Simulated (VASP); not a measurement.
Cost and result of VASP (PAW) for the bulk modulus of KZnF₃ (cubic perovskite). Static lattice, third-order Birch-Murnaghan fit over five volumes. The cost counts the five points of the equation of state, all on the same mesh and cut-off. With PBEsol it took about 2 core-minutes. The timings are rough (shared machines, no repeats); factors under 2 mean little.

```csv
level,k-mesh,cut-off (eV),bulk modulus (GPa),cost over PBEsol
PBEsol,6×6×6,520,79.4,reference
r2SCAN,6×6×6,520,87.8,about 4 times
SCAN,6×6×6,520,(withheld),(withheld)
```

### Question
What belongs in the gaps?

### Answer

- SCAN, bulk modulus (GPa): 91.4, uncertain by several GPa. Its fit gives a pressure derivative of 7.4, against 4.6 with PBEsol and 4.7 with r2SCAN, which points to numerical noise in the SCAN energies. The small difference from r2SCAN therefore means little.
- SCAN, cost over PBEsol: about 5 times

Left out are levels that failed, ran on another kind of processor or have no fit band path; at most nine are shown.

The compound is KZnF3 in the cubic perovskite structure.
